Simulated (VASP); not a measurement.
A 63-atom supercell of GaAs (zinc blende) holds Ga vacancy in charge state -2. It is relaxed twice, with the total moment held at 1 and at 3 μB. Method: PBE GGA, VASP's PBE PAW potentials (set 64) (plane waves; VASP). Run with PREC = Normal, LREAL = Auto, ISYM = 0, NELECT = 255.0, EDIFF = 1E-5, 400 eV cut-off, 1×1×1 Γ-centred mesh, Gaussian smearing of 0.050 eV, potentials Ga As.

The cell is charged, with a uniform compensating background. The supercell is sampled at Γ alone, which is coarse: total energies, pressure and levels can be off, energies of defects by several tenths of an eV.

Task: Which spin state lies lower, and by how much?

Result: The state with 1 μB lies lower, by 0.05 eV. That is within the error of the method. The vacancy's t2 level holds five electrons here, which allows only 1 μB. For 3 μB an electron must go into the host's conduction band, and PBE makes that far too cheap, since it underestimates the gap of GaAs. The small difference is thus no measure of exchange within the vacancy.

The cell is a supercell with a defect, built from GaAs (zinc blende).
